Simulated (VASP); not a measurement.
VASP runs on Sr2CdPt2 (space group Immm) share one base input (LDA (Ceperley-Alder, Perdew-Zunger), plane waves, VASP's LDA PAW potentials (set 64)) and change the settings named in each case.

**POSCAR**
```
Sr2CdPt2
1
   -2.2798000000     2.9675500000     4.5937000000
    2.2798000000    -2.9675500000     4.5937000000
    2.2798000000     2.9675500000    -4.5937000000
Pt Cd Sr
2 1 2
Direct
  0.7303400000   0.5000000000   0.2303400000
  0.2696600000   0.5000000000   0.7696600000
  0.0000000000   0.0000000000   0.0000000000
  0.6999500000   0.1999500000   0.5000000000
  0.3000500000   0.8000500000   0.5000000000
```

KPOINTS:
```
kpoints
0
gamma
 5 5 5
0 0 0
```

INCAR:
```
SYSTEM  =  Sr2CdPt2
EDIFF  =  1E-6
LWAVE  =  .FALSE.
LMAXMIX  =  6
SIGMA  =  0.05
ENCUT  =  300   ! plane-wave cut-off (eV)
PREC  =  Accurate
NELM  =  100   ! most electronic steps
ALGO  =  Normal   ! blocked Davidson
LASPH  =  .TRUE.   ! aspherical one-centre terms
LCHARG  =  .FALSE.
ISIF  =  2
ISMEAR  =  0   ! Gaussian
LREAL  =  .FALSE.   ! projection in real space or not
```

POTCAR, in this order: Pt Cd Sr_sv (LDA.64 set). Program: vasp_std.

```
change                                                                                                                                                  E(σ→0) (eV/atom)  pressure (GPa)  largest force (eV/Å)    −TS (eV)
------------------------------------------------------------------------------------------------------------------------------------------------------  ----------------  --------------  --------------------  ----------
base run                                                                                                                                                         -4.7876           -4.37                 0.209     -0.0027
GGA = PS, POTCAR Pt Cd Sr_sv (PBE.64 set)                                                                                                                        -4.4569           -1.99                 0.228     -0.0026
GGA_COMPAT = .FALSE., LNONCOLLINEAR = .TRUE., LSORBIT = .TRUE., MAGMOM = 0.0 0.0 0.0 0.0 0.0 0.0 0.0 0.0 0.0 0.0 0.0 0.0 0.0 0.0 0.0, program vasp_ncl           -4.9579      (withheld)            (withheld)     -0.0027
KPOINTS 6×6×6 Γ-centred mesh                                                                                                                                     -4.7936      (withheld)            (withheld)  (withheld)
```

Complete the blanks.

- GGA_COMPAT = .FALSE., LNONCOLLINEAR = .TRUE., LSORBIT = .TRUE., MAGMOM = 0.0 0.0 0.0 0.0 0.0 0.0 0.0 0.0 0.0 0.0 0.0 0.0 0.0 0.0 0.0, program vasp_ncl, pressure (GPa): -4.55
- GGA_COMPAT = .FALSE., LNONCOLLINEAR = .TRUE., LSORBIT = .TRUE., MAGMOM = 0.0 0.0 0.0 0.0 0.0 0.0 0.0 0.0 0.0 0.0 0.0 0.0 0.0 0.0 0.0, program vasp_ncl, largest force (eV/Å): 0.226
- KPOINTS 6×6×6 Γ-centred mesh, pressure (GPa): -4.44
- KPOINTS 6×6×6 Γ-centred mesh, largest force (eV/Å): 0.090
- KPOINTS 6×6×6 Γ-centred mesh, −TS (eV): -0.0038

Energies of different potentials or functionals have different zeros.  Unless said otherwise, spin-orbit coupling is left out, though it shifts the bands of the heavy elements here. At 300 eV the pressure can carry a Pulay error. The forces are not converged with the 5×5×5 mesh: going to 6×6×6 changes the largest one far more than spin-orbit coupling or the functional does, so those smaller shifts in force may not hold on a denser mesh.

Left out are runs that ran out of time, are held back, or changed the cell or the kind of run, fixed moments of cells without a moment, rows past the twelfth, gaps on odd meshes, pressures of charged cells and columns that move by less than the noise.

The structure comes from a measured Sr2CdPt2 entry (Immm) of the Crystallography Open Database, whose conditions weren't checked. The cell was not relaxed at this level, forces remain on its atoms.
